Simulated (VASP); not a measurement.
# A VASP study of Ta (r2SCAN): structure first, properties next

Wanted: the relaxed cell of Ta and its properties. The steps: full relaxation (r2SCAN), single point with fields (r2SCAN), bands along the symmetry lines (r2SCAN), total and projected DOS (r2SCAN), volume scan with r2SCAN, fit for r2SCAN, independent-particle dielectric function (r2SCAN) and a single point (r2SCAN) with a changed input. The start is a cell from a database of measured crystal structures.

Method: r2SCAN; plane waves and PAW (Ta_pv), in VASP 6.6.1.

This is a report of a sequence of runs, with most program output left out.

### Step 1. The structure

Before any relaxation, the start is as follows. Symmetry: Im-3m, No. 229, cubic system. Conventional cell: a = 3.303 Å, b = 3.303 Å, c = 3.303 Å, α = 90.00°, β = 90.00°, γ = 90.00°. Ta has 8 Ta at 2.86 Å nearest.

As a file:

```cif
data_structure
_symmetry_space_group_name_H-M 'Im-3m'
_symmetry_Int_Tables_number 229
_cell_length_a 3.3026
_cell_length_b 3.3026
_cell_length_c 3.3026
_cell_angle_alpha 90.000
_cell_angle_beta 90.000
_cell_angle_gamma 90.000
_cell_volume 36.02
loop_
_atom_site_label
_atom_site_type_symbol
_atom_site_symmetry_multiplicity
_atom_site_Wyckoff_symbol
_atom_site_fract_x
_atom_site_fract_y
_atom_site_fract_z
_atom_site_occupancy
Ta1 Ta 2 a 0.00000 0.00000 0.00000 1
```

### Step 2. Full relaxation (r2SCAN)

Properties are meant for the cell that this level of theory prefers, so cell and atoms are relaxed first (ISIF = 3) until forces and stress are small; EDIFFG sets the threshold. r2SCAN adds the kinetic-energy density, costs more than a GGA and is run with LASPH.

Input file INCAR:

```
SYSTEM = Ta
PREC = Accurate
ENCUT = 400
EDIFF = 1E-06
NELM = 100
ISMEAR = 1
SIGMA = 0.2
LREAL = .FALSE.
ALGO = Normal
METAGGA = R2SCAN
LASPH = .TRUE.
NBANDS = 11
LORBIT = 11
LWAVE = .FALSE.
LCHARG = .FALSE.
KPAR = 2
IBRION = 2
NSW = 60
ISIF = 3
EDIFFG = -0.01
```

Input file POSCAR:

```
Ta
1.0
   -1.6512800000      1.6512800000      1.6512800000
    1.6512800000     -1.6512800000      1.6512800000
    1.6512800000      1.6512800000     -1.6512800000
Ta
1
Direct
    0.0000000000      0.0000000000      0.0000000000
```

Input file KPOINTS:

```
Automatic mesh
0
Gamma
8 8 8
0 0 0
```

PAW data sets: Ta_pv (PBE family, release 64).

Launch:

```sh
> mpirun -np 2 vasp_std
```

Wall time 73 s (2 MPI ranks of AMD EPYC 7R43, shared host); peak memory 0.19 GiB.

This run has no spin polarisation. Its electron count is odd, so without a moment it is a metal by construction. The k-mesh is coarse for a metal. The PAW data sets were made with PBE, which is usual practice but a small mismatch for other functionals. The run keeps the 48 symmetry operations of its start, so it cannot find a distortion of lower symmetry.

Relaxation path:

| step | energy less that of the first step (eV) | largest force (eV/Å) | pressure (GPa) | volume (Å³) |
| --- | --- | --- | --- | --- |
| 1 | 0.0000 | 0.0000 | -1.53 | 18.01 |
| 2 | 0.0029 | 0.0000 | 3.78 | 17.57 |
| 3 | -0.0007 | 0.0000 | 0.00 | 17.88 |

| conventional cell, symmetrised | before | after | change |
| --- | --- | --- | --- |
| a (Å) | 3.303 | 3.294 | -0.3 % |
| b (Å) | 3.303 | 3.294 | -0.3 % |
| c (Å) | 3.303 | 3.294 | -0.3 % |
| volume (Å³/atom) | 18.01 | 17.88 | -0.7 % |

Final coordinates:

```xyz
1
Lattice="-1.6471 1.6471 1.6471 1.6471 -1.6471 1.6471 1.6471 1.6471 -1.6471" Properties=species:S:1:pos:R:3 pbc="T T T"
Ta    0.0000    0.0000    0.0000
```

Numbers from this step:

- electrons: 11
- bands: 11
- irreducible k-points: 29
- symmetry operations: 48
- free energy (TOTEN): -48.59 eV
- energy at zero smearing: -48.59 eV
- Fermi energy: 5.421 eV
- pressure: 0.003811 GPa
- metallic, judged on the points sampled: yes
- SCF cycles over all ionic steps: 25

It ends with forces that vanish by symmetry and a pressure of 0.00 GPa. The volume lies -0.7 % from that of the database's start, part of which can be the thermal and zero-point expansion of its experiment.

### Step 3. Single point with fields (r2SCAN)

The relaxed cell gets a fresh self-consistent run, on a basis set for its own volume, to fix the density and to check the remaining stress.

INCAR: that of step 2 with these lines changed.

```diff
@@ -14,7 +14,5 @@
 LWAVE = .FALSE.
-LCHARG = .FALSE.
-KPAR = 2
-IBRION = 2
-NSW = 60
-ISIF = 3
-EDIFFG = -0.01
+LCHARG = .TRUE.
+ISIF = 2
+LELF = .TRUE.
+LVHAR = .TRUE.
```

Input file POSCAR:

```
Ta
1.0
   -1.6471420227      1.6471420227      1.6471420227
    1.6471420227     -1.6471420227      1.6471420227
    1.6471420227      1.6471420227     -1.6471420227
Ta
1
Direct
    0.0000000000      0.0000000000      0.0000000000
```

KPOINTS is that of step 2.

Launch:

```sh
> mpirun -np 2 vasp_std
```

Elapsed: 26 s, on 2 MPI ranks; peak memory 0.15 GiB.

Numbers from this step:

* SCF cycles: 12
* bands: 12
* pressure: -0.03117 GPa

Valence electrons inside each PAW sphere by angular momentum. Sphere charges, by row:

| atom | s (e) | p (e) | d (e) | tot (e) |
| --- | --- | --- | --- | --- |
| Ta1 | 0.381 | 6.167 | 2.427 | 8.976 |

Valence density in the ac plane of the conventional cell at fractional y = 0.000, with atoms of Ta within 0.2 Å of it. It is the smooth field of the valence electrons, not physical close to the nuclei.

Ten even steps from '_' (0.2 e/Å³) to '@' (4.3 e/Å³), each cell a mean:
```
@@%%**::____________..--##%%
##**==::______________::++##
==--::________________..::--
....______________________..
____________________________
____________________________
____________________________
____________________________
____________________________
____________________________
--::..__________________::::
**++--..______________::==**
@@%%++::____________..--**%%
@@@@**--____________..==##@@
```
Columns run along a (3.3 Å), rows up along c (3.3 Å), edges of the conventional cell, whose origin can differ from the input's. Atoms in or near the plane, at fractional coordinates: Ta at (0.00, 0.00).

Electrostatic potential energy in the ac plane of the conventional cell at fractional y = 0.000, with atoms of Ta within 0.2 Å of it. With pseudopotentials it is smooth inside the atoms' cores, unlike the true potential.

Values in eV, 14 rows by 14 columns, each cell a mean:
```
-23 -22 -19 -15 -11  -4   0   1  -1  -6 -12 -16 -20 -23
-21 -20 -17 -13  -9  -3   1   2   0  -4 -10 -14 -18 -20
-17 -16 -13 -10  -5  -1   1   2   1  -2  -7 -11 -14 -16
-12 -12  -9  -6  -2   1   2   2   2   0  -3  -7 -10 -12
 -7  -6  -4  -1   0   1   2   2   2   1   0  -2  -4  -6
 -1   0   0   1   2   2   2   2   2   2   2   1   0  -1
  1   1   2   2   2   2   1   1   2   2   2   2   2   1
  0   0   1   1   2   2   2   1   2   2   2   1   1   0
 -4  -4  -2   0   1   2   2   2   2   1   1  -1  -3  -4
-11 -10  -8  -4  -1   1   2   2   2   0  -2  -5  -9 -11
-16 -15 -12  -9  -4   0   1   2   1  -1  -6 -10 -13 -15
-20 -19 -16 -12  -8  -2   1   2   0  -4  -9 -13 -17 -19
-23 -22 -19 -15 -10  -4   0   1   0  -6 -12 -16 -20 -22
-23 -23 -20 -16 -11  -4   0   1  -1  -7 -12 -17 -21 -23
```
Columns run along a (3.3 Å; values clipped at the 3rd and 97th percentile), rows up along c (3.3 Å), edges of the conventional cell, whose origin can differ from the input's. Atoms in or near the plane, at fractional coordinates: Ta at (0.00, 0.00).

ELF in the ac plane of the conventional cell at fractional y = 0.000, with atoms of Ta within 0.2 Å of it. It is the smooth field of the valence electrons, not physical close to the nuclei.

Ten even steps from '0' (0.01) to '9' (0.53), each cell a mean:
```
01564367535641
34764478645764
67754699854676
55546899975455
33467999987543
45789988899865
77999987899987
56899988899976
33578999998643
44456899976444
66655799864566
46764589745775
02664367535741
00464357435630
```
Columns run along a (3.3 Å), rows up along c (3.3 Å), edges of the conventional cell, whose origin can differ from the input's. Atoms in or near the plane, at fractional coordinates: Ta at (0.00, 0.00).

In this run the pressure is -0.03 GPa, small enough to go on; single stress components reach 0.03 GPa.

### Step 4. Bands along the symmetry lines (r2SCAN)

Levels along the symmetry lines show where the bands peak and cross; KPOINTS_OPT computes them in the converged potential.

Input file INCAR:

```
SYSTEM = Ta
PREC = Accurate
ENCUT = 400
EDIFF = 1E-06
NELM = 100
ISMEAR = 1
SIGMA = 0.2
LREAL = .FALSE.
ALGO = Normal
METAGGA = R2SCAN
LASPH = .TRUE.
NBANDS = 16
LORBIT = 11
LWAVE = .FALSE.
LCHARG = .FALSE.
KPAR = 2
```

POSCAR is that of step 3.

KPOINTS is that of step 3.

Input file KPOINTS_OPT:

```
Line mode
16
Line-mode
Reciprocal
  0.00000000   0.00000000   0.00000000 GAMMA
  0.50000000  -0.50000000   0.50000000 H

  0.50000000  -0.50000000   0.50000000 H
  0.00000000   0.00000000   0.50000000 N

  0.00000000   0.00000000   0.50000000 N
  0.00000000   0.00000000   0.00000000 GAMMA

  0.00000000   0.00000000   0.00000000 GAMMA
  0.25000000   0.25000000   0.25000000 P

  0.25000000   0.25000000   0.25000000 P
  0.50000000  -0.50000000   0.50000000 H

  0.25000000   0.25000000   0.25000000 P
  0.00000000   0.00000000   0.50000000 N
```

Launch:

```sh
> mpirun -np 2 vasp_std
```

Elapsed: 68 s, on 2 MPI ranks; peak memory 0.18 GiB.

Spin-orbit coupling is off here; it can split and shift levels that hold much weight on Ta by tenths of an eV or more.

This step gave:

```yaml
scf_cycles: 13
bands: 16
pressure: -0.004121 GPa
```

Electronic bands along the path, in eV, zero at the Fermi level; # counts the bands kept in this run:

| point | #1 | #2 | #3 | #4 | #5 | #6 |
| --- | --- | --- | --- | --- | --- | --- |
| Γ | -8.39 | 0.82 | 0.82 | 0.82 | 4.34 | 4.34 |
| 0.47 of the way | -4.36 | -0.56 | 1.15 | 1.15 | 3.09 | 5.54 |
| H | -4.02 | -4.02 | 7.17 | 7.17 | 7.17 | 9.07 |
| 0.47 of the way | -3.12 | -2.28 | 1.54 | 2.01 | 7.59 | 8.50 |
| N | -4.62 | -1.62 | 1.48 | 4.22 | 5.29 | 8.16 |
| 0.53 of the way | -6.21 | -0.43 | -0.02 | 3.21 | 3.64 | 4.48 |
| Γ | -8.39 | 0.82 | 0.82 | 0.82 | 4.34 | 4.34 |
| 0.53 of the way | -4.46 | -1.20 | -1.20 | 4.52 | 4.52 | 6.25 |
| P | -1.37 | -1.37 | -1.37 | 5.48 | 5.48 | 7.84 |
| 0.53 of the way | -2.03 | -2.03 | -1.19 | 4.77 | 4.77 | 10.31 |
| H | -4.02 | -4.02 | 7.17 | 7.17 | 7.17 | 9.07 |
| jump to P | -1.37 | -1.37 | -1.37 | 5.48 | 5.48 | 7.84 |
| 0.53 of the way | -3.40 | -1.76 | 0.29 | 4.71 | 5.37 | 9.95 |
| N | -4.62 | -1.62 | 1.48 | 4.22 | 5.29 | 8.16 |

There is no gap at this level.

### Step 5. Total and projected DOS (r2SCAN)

A density of states needs more k-points than a total energy, and tetrahedra (ISMEAR = -5) or a smearing that fits the mesh; LORBIT projects the states on the PAW spheres. The mesh is finer than in the run before.

INCAR: that of step 4 with these lines changed.

```diff
@@ -5,3 +5,3 @@
 NELM = 100
-ISMEAR = 1
+ISMEAR = -5
 SIGMA = 0.2
@@ -16 +16,2 @@
 KPAR = 2
+NEDOS = 2001
```

POSCAR is that of step 4.

Input file KPOINTS:

```
Automatic mesh
0
Gamma
12 12 12
0 0 0
```

Launch:

```sh
> mpirun -np 2 vasp_std
```

Run time: 74 s. Hardware: 2 MPI ranks; peak memory 0.2 GiB; 2.4 min of CPU time.

At this level the cell is under a pressure of 2.8 GPa, so at these settings it is away from equilibrium. With tetrahedra the forces and stress of a metal are not exact derivatives of the energy.

This step gave:

```
SCF cycles                                           : 12
irreducible k-points                                 : 72
free energy (TOTEN)                                  : -48.58 eV
Fermi energy                                         : 5.368 eV
pressure                                             : 2.764 GPa
DOS at the Fermi level, one point of the energy grid : 1.466 states/eV/cell
```

The density of states has structure finer than the step of the table below, so its rows give means over 1 eV, whole bins alone (the curve runs from -12.0 to 7.95 eV). Peaks (eV: height): total -3.0: 1.33, -1.4: 2.75, -0.2: 1.94, 5.3: 3.28; Ta d -3.0: 0.617, -1.4: 1.68, -0.1: 1.08, 5.3: 2.83; Ta p -3.0: 0.0669, -1.4: 0.149, -0.2: 0.173, 5.4: 0.0539; Ta s -4.4: 0.141, -0.2: 0.0223, 5.3: 0.0671, 5.6: 0.0644.

States under -12.0 eV and over 8.0 eV are left out. Table of density of states by energy, zero at the Fermi level; means over each step; values in states/eV/cell:

| energy (eV) | total | Ta d | Ta p | Ta s |
| --- | --- | --- | --- | --- |
| -9 | 0 | 0 | 0 | 0 |
| -8 | 0.0233 | 1.7e-5 | 4.5e-4 | 0.0101 |
| -7 | 0.0752 | 0.00107 | 0.00309 | 0.0304 |
| -6 | 0.129 | 0.00626 | 0.00804 | 0.0467 |
| -5 | 0.257 | 0.0390 | 0.0168 | 0.0740 |
| -4 | 0.663 | 0.224 | 0.0317 | 0.117 |
| -3 | 0.901 | 0.412 | 0.0440 | 0.0752 |
| -2 | 0.595 | 0.338 | 0.0336 | 0.00705 |
| -1 | 1.52 | 0.906 | 0.0961 | 0.00912 |
| 0 | 1.37 | 0.768 | 0.120 | 0.0144 |
| 1 | 0.358 | 0.209 | 0.0318 | 0.00434 |
| 2 | 0.385 | 0.275 | 0.0126 | 0.00550 |
| 3 | 0.817 | 0.603 | 0.0221 | 0.0127 |
| 4 | 1.02 | 0.812 | 0.0177 | 0.0117 |
| 5 | 1.71 | 1.44 | 0.0273 | 0.0258 |
| 6 | 0.737 | 0.556 | 0.0390 | 0.0266 |
| 7 | 0.400 | 0.296 | 0.0286 | 0.0120 |

The finer mesh and the other smearing move the Fermi level by -0.05 eV from the 8×8×8 run, one measure of the sampling error in the zero of the bands above. Of the states within 0.3 eV of the Fermi level, the largest shares in the PAW spheres are Ta d 56 % and Ta p 9 %. The rest lies in smaller channels or between the spheres.

### Step 6. Volume scan with r2SCAN

An equation of state needs energies on both sides of the minimum, all on one mesh and cutoff.

Input file INCAR:

```
SYSTEM = Ta
PREC = Accurate
ENCUT = 400
EDIFF = 1E-06
NELM = 100
ISMEAR = 1
SIGMA = 0.2
LREAL = .FALSE.
ALGO = Normal
METAGGA = R2SCAN
LASPH = .TRUE.
NBANDS = 11
LORBIT = 11
LWAVE = .FALSE.
LCHARG = .FALSE.
KPAR = 2
ISIF = 2
```

Input file POSCAR:

```
Ta
1.0
   -1.6135174445      1.6135174445      1.6135174445
    1.6135174445     -1.6135174445      1.6135174445
    1.6135174445      1.6135174445     -1.6135174445
Ta
1
Direct
    0.0000000000      0.0000000000      0.0000000000
```

Input file KPOINTS:

```
Automatic mesh
0
Gamma
8 8 8
0 0 0
```

Launch:

```sh
> mpirun -np 2 vasp_std
```

The job ended after 18 s (2 MPI ranks; peak memory 0.16 GiB; 34 s of CPU time).

The scan keeps the cell's shape and the fractional positions fixed.

Numbers from this step:

```yaml
bands: 11
irreducible_k_points: 29
free_energy_toten: -48.55 eV
energy_at_zero_smearing: -48.55 eV
fermi_energy: 5.879 eV
pressure: 14.81 GPa
```

The pressure here is 14.81 GPa.

### Step 7. Volume scan with r2SCAN (run 2)

INCAR is that of step 6.

Input file POSCAR:

```
Ta
1.0
   -1.6248806178      1.6248806178      1.6248806178
    1.6248806178     -1.6248806178      1.6248806178
    1.6248806178      1.6248806178     -1.6248806178
Ta
1
Direct
    0.0000000000      0.0000000000      0.0000000000
```

KPOINTS is that of step 6.

Launch:

```sh
> mpirun -np 2 vasp_std
```

It took 21 s on 2 MPI ranks; peak memory 0.17 GiB.

This step gave:

* free energy (TOTEN): -48.57 eV
* energy at zero smearing: -48.57 eV
* Fermi energy: 5.725 eV
* pressure: 9.291 GPa

The pressure falls from 14.81 to 9.29 GPa.

The run ends at a pressure of 9.29 GPa.

### Step 8. Volume scan with r2SCAN (run 3)

INCAR is that of step 7.

Input file POSCAR:

```
Ta
1.0
   -1.6360870452      1.6360870452      1.6360870452
    1.6360870452     -1.6360870452      1.6360870452
    1.6360870452      1.6360870452     -1.6360870452
Ta
1
Direct
    0.0000000000      0.0000000000      0.0000000000
```

KPOINTS is that of step 7.

Launch:

```sh
> mpirun -np 2 vasp_std
```

The job ended after 22 s (2 MPI ranks; peak memory 0.15 GiB; 42 s of CPU time).

The pressure falls from 9.29 to 4.36 GPa.

The run ends at a pressure of 4.36 GPa.

### Step 9. Volume scan with r2SCAN (run 4)

INCAR is that of step 8.

Input file POSCAR:

```
Ta
1.0
   -1.6471420227      1.6471420227      1.6471420227
    1.6471420227     -1.6471420227      1.6471420227
    1.6471420227      1.6471420227     -1.6471420227
Ta
1
Direct
    0.0000000000      0.0000000000      0.0000000000
```

KPOINTS is that of step 8.

Launch:

```sh
> mpirun -np 2 vasp_std
```

It took 32 s on 2 MPI ranks; peak memory 0.17 GiB; 62 s of CPU time.

The pressure falls from 4.36 to -0.03 GPa.

The run ends at a pressure of -0.03 GPa.

### Step 10. Volume scan with r2SCAN (run 5)

INCAR is that of step 9.

Input file POSCAR:

```
Ta
1.0
   -1.6580505659      1.6580505659      1.6580505659
    1.6580505659     -1.6580505659      1.6580505659
    1.6580505659      1.6580505659     -1.6580505659
Ta
1
Direct
    0.0000000000      0.0000000000      0.0000000000
```

KPOINTS is that of step 9.

Launch:

```sh
> mpirun -np 2 vasp_std
```

It took 31 s on 2 MPI ranks; peak memory 0.18 GiB; 60 s of CPU time.

The pressure falls from -0.03 to -3.93 GPa.

The run ends at a pressure of -3.93 GPa.

### Step 11. Volume scan with r2SCAN (run 6)

INCAR is that of step 10.

Input file POSCAR:

```
Ta
1.0
   -1.6688174297      1.6688174297      1.6688174297
    1.6688174297     -1.6688174297      1.6688174297
    1.6688174297      1.6688174297     -1.6688174297
Ta
1
Direct
    0.0000000000      0.0000000000      0.0000000000
```

KPOINTS is that of step 10.

Launch:

```sh
> mpirun -np 2 vasp_std
```

Elapsed: 32 s, on 2 MPI ranks; peak memory 0.18 GiB.

The pressure falls from -3.93 to -7.39 GPa.

The run ends at a pressure of -7.39 GPa.

[end of part 1 of 2]

[Lines on the potential files, build, host, timing and source positions are cut from VASP's logs without a mark.]

[Logs are printed without paths, hosts, clocks, repeated set-up lines and the standing remarks that a program may print on its own settings, such as how far it seeks lower states.]

[Hosts, paths, dates, database ids (printed as entryN), source tags and the programs' standing remarks are cut or masked in the printed files.]

[A measured line is paired with the nearest computed mode of its activity, which favours agreement.]

[In band tables of VASP the shares of atoms and orbitals are scaled to a sum of 1 inside the atoms' spheres.]
